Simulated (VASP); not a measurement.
All values below come from PBEsol GGA, VASP's PBE PAW potentials (set 64) (plane waves; VASP).

Gaps are without spin-orbit coupling.

The volume per atom comes out as 27.66 Å³/atom and the band gap (over mesh and band path) comes out as 0.70 eV. The smallest direct gap (over mesh and band path) comes out as 0.70 eV.

### Question
Which relaxed crystal gives these values?
A. BeSe, F-43m (216)
B. SiO2, P4_2/mnm (136)
C. PbSe, Cmcm (63)
D. HgI2, Cmc2_1 (36)

### Answer
C, PbSe, Cmcm (63)
